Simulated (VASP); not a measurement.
# CaSe (Pc) in VASP: a series of runs

CaSe is run at these levels: PBE; tasks: single point, relaxation of cell and atoms.

All numbers are computed with VASP 6.6.1; they aren't measurements. Logs are shortened: lines on timing, memory, paths and dates and some standing lists are left out, and cuts for length are marked.

### 1 The cell of the first run

The structure is monoclinic, space group Pc (No. 7). The conventional cell has a = 4.211 Å, b = 5.683 Å, c = 5.952 Å, α = 90.00°, β = 133.58°, γ = 90.00°. Ca (site symmetry 1) has 6 Se at 2.66 to 3.34 Å within 3.5 Å. Se (site symmetry 1) has 6 Ca at 2.66 to 3.34 Å within 3.5 Å.

### 2 Single point, PBE

Contents of INCAR:

```
SYSTEM = CaSe
  PREC = Accurate
  ENCUT = 520
  EDIFF = 1E-6
  ISMEAR = 0
  SIGMA = 0.1
  LREAL = .False.
  LASPH = .True.
  NELM = 60
  ALGO = Normal
  ISIF = 2
  LWAVE = .False.
  LCHARG = .False.
  GGA = PE
  NBANDS = 24
```

Contents of KPOINTS:

```
Automatic mesh
0
Gamma
  6 4 4
  0 0 0
```

Contents of POSCAR:

```
CaSe
1.0
    4.2108259200      0.0000000000      0.0000000000
    0.0000000000      5.6826863300      0.0000000000
   -4.1035421300      0.0000000000      4.3114790400
Ca Se
2 2
Direct
    0.9995802700      0.7188663800      0.9711289300
    0.9995802700      0.2811336200      0.4711289300
    0.0004197300      0.2144440700      0.0288710700
    0.0004197300      0.7855559300      0.5288710700
```

Potentials or basis: VASP PAW PBE potentials, release 64 (Ca_sv, Se).

Started as:

```bash
> cat potpaw_PBE.64/Ca_sv/POTCAR potpaw_PBE.64/Se/POTCAR > POTCAR
> mpirun -np 1 vasp_std > vasp.out
```

OUTCAR:

```text
SYSTEM = CaSe
   PREC = Accurate
   ENCUT = 520
   EDIFF = 1E-6
   ISMEAR = 0
   LREAL = .False.
   LASPH = .True.
   NELM = 60
   ISIF = 2
   GGA = PE

 ion  position               nearest neighbor table
   1  1.000  0.719  0.971-   4 2.66   3 2.84   3 2.89
   2  1.000  0.281  0.471-   3 2.66   4 2.84   4 2.89
   3  0.000  0.214  0.029-   2 2.66   1 2.84   1 2.89
   4  0.000  0.786  0.529-   1 2.66   2 2.84   2 2.89

  LATTYP: Found a simple monoclinic cell.
 ALAT       =     4.2108259200
 B/A-ratio  =     1.3495419754
 C/A-ratio  =     1.0242203554
 COS(beta)  =    -0.0248755915

  Lattice vectors:

 A1 = (   4.2108259200,   0.0000000000,   0.0000000000)
 A2 = (   0.0000000000,  -5.6826863300,   0.0000000000)
 A3 = (  -0.1072837900,   0.0000000000,  -4.3114790400)

Analysis of symmetry for initial positions (statically):
=====================================================================
 Subroutine PRICEL returns:
 Original cell was already a primitive cell.

 Routine SETGRP: Setting up the symmetry group for a
 simple monoclinic supercell.

 Subroutine GETGRP returns: Found  2 space group operations
 (whereof  1 operations were pure point group operations)
 out of a pool of  4 trial point group operations.

The static configuration has the point symmetry C_1 .
 The point group associated with its full space group is C_1h.

Analysis of symmetry for dynamics (positions and initial velocities):
=====================================================================
 Subroutine PRICEL returns:
 Original cell was already a primitive cell.

 Routine SETGRP: Setting up the symmetry group for a
 simple monoclinic supercell.

 Subroutine GETGRP returns: Found  2 space group operations
 (whereof  1 operations were pure point group operations)
 out of a pool of  4 trial point group operations.

The dynamic configuration has the point symmetry C_1 .
 The point group associated with its full space group is C_1h.

 Subroutine INISYM returns: Found  2 space group operations
 (whereof  1 operations are pure point group operations),
 and found     1 'primitive' translations

----------------------------------------------------------------------------------------

                                     Primitive cell

  volume of cell :     103.1685

  direct lattice vectors                    reciprocal lattice vectors
     4.210825920  0.000000000  0.000000000     0.237483102  0.000000000  0.226029607
     0.000000000  5.682686330  0.000000000     0.000000000  0.175973112  0.000000000
    -4.103542130  0.000000000  4.311479040     0.000000000  0.000000000  0.231938968

  length of vectors
     4.210825920  5.682686330  5.952134871     0.327853026  0.175973112  0.231938968

  position of ions in fractional coordinates (direct lattice)
     0.999580270  0.718866380  0.971128930
     0.999580270  0.281133620  0.471128930
     0.000419730  0.214444070  0.028871070
     0.000419730  0.785555930  0.528871070

  ion indices of the primitive-cell ions
   primitive index   ion index
                 1           1
                 2           2
                 3           3
                 4           4

----------------------------------------------------------------------------------------

 KPOINTS: Automatic mesh

Automatic generation of k-mesh.
 Grid dimensions read from file:
 generate k-points for:    6    4    4

 Generating k-lattice:

  Cartesian coordinates                     Fractional coordinates (reciprocal lattice)
     0.039580517  0.000000000  0.037671601     0.166666667  0.000000000  0.000000000
     0.000000000  0.043993278  0.000000000     0.000000000  0.250000000  0.000000000
     0.000000000  0.000000000  0.057984742     0.000000000  0.000000000  0.250000000

  Length of vectors
     0.054642171  0.043993278  0.057984742

  Shift w.r.t. Gamma in fractional coordinates (k-lattice)
     0.000000000  0.000000000  0.000000000

 Subroutine IBZKPT returns following result:
 ===========================================

 Found     42 irreducible k-points:

 Following reciprocal coordinates:
            Coordinates               Weight
  0.000000  0.000000  0.000000      1.000000
  0.166667  0.000000 -0.000000      2.000000
  0.333333  0.000000 -0.000000      2.000000
  0.500000  0.000000 -0.000000      1.000000
  0.000000  0.250000  0.000000      2.000000
  0.166667  0.250000 -0.000000      4.000000
[... 16 lines left out ...]
 -0.333333  0.250000  0.250000      4.000000
 -0.166667  0.250000  0.250000      4.000000
 [... further k-points ...]
   k-points           NKPTS =     42   k-points in BZ     NKDIM =     42   number of bands    NBANDS=     24
   number of dos      NEDOS =    301   number of ions     NIONS =      4
   total plane-waves  NPLWV =  64512
   dimension x,y,z NGX =    32 NGY =   42 NGZ =   48
   dimension x,y,z NGXF=    64 NGYF=   84 NGZF=   96
   ions per type =               2   2
   NGX,Y,Z   is equivalent  to a cutoff of  12.63, 12.29, 13.41 a.u.
   NGXF,Y,Z  is equivalent  to a cutoff of  25.27, 24.57, 26.81 a.u.
 SYSTEM =  CaSe
   PREC   = accura    normal or accurate (medium, high low for compatibility)
   ISTART =      0    job   : 0-new  1-cont  2-samecut
   ICHARG =      2    charge: 1-file 2-atom 10-const
   ISPIN  =      1    spin polarized calculation?
   LNONCOLLINEAR =      F non collinear calculations
   LSORBIT =      F    spin-orbit coupling
   LASPH  =      T    aspherical Exc in radial PAW
   ENCUT  =  520.0 eV  38.22 Ry    6.18 a.u.   7.83 10.57 11.07*2*pi/ulx,y,z
   NELM   =     60;   NELMIN=  2; NELMDL= -5     # of ELM steps
   EDIFF  = 0.1E-05   stopping-criterion for ELM
   LREAL  =      F    real-space projection
   EDIFFG = 0.1E-04   stopping-criterion for IOM
   NSW    =      0    number of steps for IOM
   IBRION =     -1    ionic relax: 0-MD 1-quasi-New 2-CG
   NFREE  =      0    steps in history (QN), initial steepest desc. (CG)
   ISIF   =      2    stress and relaxation
   ISYM   =      2    0-nonsym 1-usesym 2-fastsym
   POTIM  = 0.5000    time-step for ionic-motion
   TEBEG  =    0.0;   TEEND  =   0.0 temperature during run
   PSTRESS=    0.0 pullay stress
   NELECT =      32.0000    total number of electrons
   NUPDOWN=      -1.0000    fix difference up-down
   EMIN   =  10.00;   EMAX   =-10.00  energy-range for DOS
   EFERMI =   0.00;   METHOD = LEGACY
   ISMEAR =     0;   SIGMA  =   0.10  broadening in eV -4-tet -1-fermi 0-gaus
   EFERMI_NEDOS =   21; number of points for ismear=-14 and -15
   IALGO  =     38    algorithm
   IMIX   =      4    mixing-type and parameters
     AMIX     =   0.40;   BMIX     =  1.00
     AMIX_MAG =   1.60;   BMIX_MAG =  1.00
  volume/ion in A,a.u.               =      25.79       174.05
  Fermi-wavevector in a.u.,A,eV,Ry     =   1.108177  2.094151 16.708715  1.228056
  Thomas-Fermi vector in A             =   2.244701
   LORBIT       =      0    0 simple, 1 ext, 2 COOP (PROOUT), +10 PAW based schemes
   GGA     = PE    functional components
   LHFCALC =     F    Hartree Fock is set to
   AEXX    =    0.0000 exact exchange contribution
   IVDW    =     0    specifies the selected vdW correction
   LEPSILON=     F    determine dielectric tensor
   LRPA    =     F    only Hartree local field effects (RPA)
 non-spin polarized calculation
 Gauss-broadening in eV      SIGMA  =   0.10
  energy-cutoff  :      520.00
  volume of cell :      103.17
 maximum number of plane-waves:      2796
   NGX = 15   NGY = 21   NGZ = 23

 number of electron      32.0000001 magnetization

 Free energy of the ion-electron system (eV)
  ---------------------------------------------------
  ext. energy  EPLUGINS =         0.00000000
  ---------------------------------------------------
  free energy    TOTEN  =       -18.26860888 eV

  energy without entropy =      -18.26860888  energy(sigma->0) =      -18.26860888

 E-fermi :   2.9242     XC(G=0):  -9.1510

 val. band max:        2.4439448260   @ k =   0.0000   0.0000   0.0000
 cond. band min:       4.5299511817   @ k =   0.5000   0.0000  -0.0000
 fundamental gap:      2.0860063557
 Fermi energy:         2.9242029721

 k-point     1 :       0.0000    0.0000    0.0000
  band No.  band energies     occupation
      1     -37.2214      2.00000
      2     -37.2077      2.00000
      3     -18.3075      2.00000
      4     -18.3043      2.00000
      5     -18.2718      2.00000
      6     -18.2423      2.00000
[... 16 lines left out ...]
     23       7.4252      0.00000
     24       7.6520      0.00000

 k-point     2 :       0.1667    0.0000   -0.0000
  band No.  band energies     occupation
      1     -37.2190      2.00000
      2     -37.2083      2.00000
      3     -18.3176      2.00000
      4     -18.2986      2.00000
      5     -18.2717      2.00000
      6     -18.2556      2.00000
[... 16 lines left out ...]
     23       7.7491      0.00000
     24       7.9526      0.00000

 k-point     3 :       0.3333    0.0000   -0.0000
  band No.  band energies     occupation
      1     -37.2143      2.00000
      2     -37.2095      2.00000
      3     -18.3408      2.00000
      4     -18.3050      2.00000
      5     -18.2681      2.00000
      6     -18.2653      2.00000
[... 16 lines left out ...]
     23       8.2944      0.00000
     24       8.3061      0.00000

 k-point     4 :       0.5000    0.0000   -0.0000
  band No.  band energies     occupation
      1     -37.2119      2.00000
      2     -37.2101      2.00000
      3     -18.3518      2.00000
      4     -18.3201      2.00000
      5     -18.2672      2.00000
      6     -18.2596      2.00000
[... 16 lines left out ...]
     23       8.2543      0.00000
     24       8.3395      0.00000

 k-point     5 :       0.0000    0.2500    0.0000
  band No.  band energies     occupation
      1     -37.2202      2.00000
      2     -37.2089      2.00000
      3     -18.3079      2.00000
      4     -18.2912      2.00000
      5     -18.2677      2.00000
      6     -18.2511      2.00000
[... 451 lines left out ...]
 k-point    22 :       0.5000    0.2500    0.2500
  band No.  band energies     occupation
      1     -37.2123      2.00000
      2     -37.2112      2.00000
      3     -18.3460      2.00000
      4     -18.3272      2.00000
      5     -18.2720      2.00000
      6     -18.2638      2.00000
[... 16 lines left out ...]
     23       8.2990      0.00000
     24       8.3612      0.00000

 k-point    23 :      -0.3333    0.2500    0.2500
  band No.  band energies     occupation
      1     -37.2158      2.00000
      2     -37.2100      2.00000
      3     -18.3429      2.00000
      4     -18.3192      2.00000
      5     -18.2687      2.00000
      6     -18.2488      2.00000
[... 16 lines left out ...]
     23       8.2840      0.00000
     24       8.5654      0.00000

 k-point    24 :      -0.1667    0.2500    0.2500
  band No.  band energies     occupation
      1     -37.2186      2.00000
      2     -37.2093      2.00000
      3     -18.3233      2.00000
      4     -18.2943      2.00000
      5     -18.2728      2.00000
      6     -18.2599      2.00000
[... 16 lines left out ...]
     23       7.7420      0.00000
     24       8.1343      0.00000

 [... further k-points ...]
[... 5 lines left out ...]
  --------------------------------------------------------------------------------------
  -------------------------------------------------------------------------------------
  Total        2.2187280      3.1300204      1.7429295      0.0000000      0.0000000     -2.8422654
  in kB       34.4562005     48.6083071     27.0671881      0.0000000      0.0000000    -44.1395560
  external PRESSURE =      36.7105652 kB  Pullay stress =       0.0000000 kB

 VOLUME and BASIS-vectors are now :
 -----------------------------------------------------------------------------
  energy-cutoff  :      520.00
  volume of cell :      103.17
      direct lattice vectors                 reciprocal lattice vectors
     4.210825920  0.000000000  0.000000000     0.237483102  0.000000000  0.226029607
     0.000000000  5.682686330  0.000000000     0.000000000  0.175973112  0.000000000
    -4.103542130  0.000000000  4.311479040     0.000000000  0.000000000  0.231938968

 POSITION                                       TOTAL-FORCE (eV/Angst)
 -----------------------------------------------------------------------------------
      0.22399      4.08509      4.18700        -0.817114      0.302763      0.866007
      2.27576      1.59759      2.03126        -0.817114     -0.302763      0.866007
     -0.11671      1.21862      0.12448         0.817114      0.800207     -0.866007
     -2.16848      4.46407      2.28022         0.817114     -0.800207     -0.866007
 -----------------------------------------------------------------------------------
    total drift:                               -0.000165     -0.000000     -0.000097

  FREE ENERGIE OF THE ION-ELECTRON SYSTEM (eV)
  ---------------------------------------------------
  free  energy   TOTEN  =       -18.2686088813 eV

  energy  without entropy=      -18.2686088813  energy(sigma->0) =      -18.26860888
```

It took 65 s on 1 thread of Intel Xeon Platinum 8559C (Emerald Rapids), shared host; peak memory 0.29 GiB.

Results:

| Property | Result |
| --- | --- |
| Free energy | -18.2686 eV |
| Pressure | 3.7 GPa |
| Largest force | 1.435 eV/Å |
| Band gap on the k mesh | 2.09 eV (least direct gap 2.29 eV) |

Forces on the atoms (eV/Å):
```
Ca  -0.817  0.303  0.866
Ca  -0.817 -0.303  0.866
Se   0.817  0.800 -0.866
Se   0.817 -0.800 -0.866
```

Stress tensor (GPa, compression positive):
```
 3.45  0.00 -4.41
 0.00  4.86  0.00
-4.41  0.00  2.71
```

Levels at points of the mesh, in eV from the valence-band top:
```csv
k point,band 13,band 14,band 15,band 16,band 17,band 18,band 19,band 20
"(0.00, 0.00, 0.00)",-1.08,-0.24,-0.15,0.00,2.29,3.07,3.75,3.89
"(0.50, 0.00, 0.00)",-1.11,-1.02,-0.72,-0.71,2.09,2.41,4.81,4.83
"(0.00, 0.50, 0.00)",-1.12,-0.96,-0.55,-0.33,2.85,3.19,4.07,4.13
"(0.50, 0.50, 0.00)",-1.91,-1.79,-1.60,-1.39,3.53,3.97,4.64,5.24
"(0.00, 0.00, 0.50)",-1.41,-1.41,-0.95,-0.95,4.25,4.25,4.78,4.78
"(0.50, 0.00, 0.50)",-1.37,-1.37,-1.10,-1.10,4.16,4.16,4.72,4.72
"(0.00, 0.50, 0.50)",-1.06,-1.06,-1.00,-1.00,4.09,4.09,5.16,5.16
"(0.50, 0.50, 0.50)",-1.17,-1.17,-1.05,-1.05,4.02,4.02,5.15,5.15
```

Caveat: forces of over 1 eV/Å act on the atoms, so gaps and moduli don't describe the material at rest. A k mesh can miss the band edges.

### 3 Relaxation of cell and atoms, PBE

Contents of INCAR:

```
PREC     = Accurate       # precision mode
ENCUT    = 600            # plane-wave cutoff, eV
EDIFF    = 1E-6           # SCF threshold, eV
ISMEAR   = 0              # smearing method
SIGMA    = 0.1            # smearing width, eV
LREAL    = False          # projectors in reciprocal space
LASPH    = True           # aspherical terms in the spheres
NELM     = 100            # most SCF steps
ALGO     = Normal         # electronic algorithm
ISIF     = 3              # what is computed and relaxed
LWAVE    = False          # write WAVECAR
LCHARG   = False          # write CHGCAR
GGA      = PE             # functional
IBRION   = 2              # ionic algorithm
NSW      = 90             # ionic steps
EDIFFG   = -0.04          # ionic threshold
```

Contents of KPOINTS:

```
regular mesh
0
Gamma
  6 4 4
```

POSCAR is that of step 2.

Potentials or basis: VASP PAW PBE potentials, release 64 (Ca_sv, Se).

Started as:

```bash
> cat potpaw_PBE.64/Ca_sv/POTCAR potpaw_PBE.64/Se/POTCAR > POTCAR
> mpirun -np 1 vasp_std > vasp.out
```

Run time: 9.9 min. Hardware: 1 thread of Intel Xeon Platinum 8559C (Emerald Rapids), shared host; peak memory 0.35 GiB.

It converged, with:

- Free energy: -18.9691 eV
- Relaxed volume: 26.52 Å³/atom
- Relaxed cell: a = 4.217 Å, b = 5.958 Å, c = 5.966 Å, α = 90.00°, β = 134.94°, γ = 90.00°
- Space group after relaxing (to 0.1 Å): Fm-3m (No. 225)
- Energy gained by relaxing: 175.0 meV/atom
- Ionic steps: 13
- Pressure after relaxing: 0.0 GPa
- Largest force after relaxing: 0.039 eV/Å
- Band gap on the k mesh: 2.08 eV

Forces on the atoms (eV/Å):
```
Ca  -0.006  0.038  0.005
Ca  -0.006 -0.038  0.005
Se   0.006  0.019 -0.005
Se   0.006 -0.019 -0.005
```

Stress tensor (GPa, compression positive):
```
 0.03  0.00 -0.03
 0.00  0.12  0.00
-0.03  0.00 -0.05
```

The path:
```tsv
step	energy change (eV)	largest force (eV/Å)	pressure (GPa)	volume (Å³)
1	0.0000	1.4344	3.69	103.17
2	-0.3579	0.7221	-1.63	112.15
3	-0.3599	0.6966	-1.90	112.88
4	-0.4818	0.5162	-0.73	109.24
5	-0.5506	0.4121	1.53	104.10
6	-0.6346	0.3252	1.08	104.43
7	-0.6817	0.1631	0.71	104.84
8	-0.6821	0.1746	0.71	104.81
9	-0.6943	0.1397	-0.10	106.48
10	-0.6951	0.1269	-0.38	107.08
11	-0.6985	0.0918	-0.14	106.47
12	-0.6993	0.0634	0.06	106.03
13	-0.7001	0.0391	0.03	106.09
```

Final structure:
```xyz
4
Lattice="4.2163 0.0000 -0.0477 0.0000 5.9576 0.0000 -4.1656 0.0000 4.2706" Properties=species:S:1:pos:R:3 pbc="T T T"
Ca   -4.1646    4.4566    4.2696
Ca   -2.0818    1.5010    2.1343
Se    4.2153    1.4824   -0.0467
Se    2.1324    4.4752    2.0886
```

Levels at points of the mesh, in eV from the valence-band top:
```
           k point  band 14  band 15  band 16  band 17  band 18  band 19
(0.00, 0.00, 0.00)    -0.01     0.00     0.00     2.08     3.20     3.70
(0.50, 0.00, 0.00)    -0.91    -0.91    -0.91     2.08     2.08     4.94
(0.00, 0.50, 0.00)    -0.60    -0.59    -0.58     2.74     2.77     4.35
(0.50, 0.50, 0.00)    -1.92    -1.63    -1.63     4.33     4.33     4.43
(0.00, 0.00, 0.50)    -1.46    -1.09    -1.09     4.71     4.71     4.83
(0.50, 0.00, 0.50)    -1.45    -1.10    -1.10     4.70     4.70     4.83
(0.00, 0.50, 0.50)    -1.15    -1.15    -1.15     4.47     4.47     5.41
(0.50, 0.50, 0.50)    -1.16    -1.15    -1.15     4.47     4.47     5.41
```

A k mesh can miss the band edges.
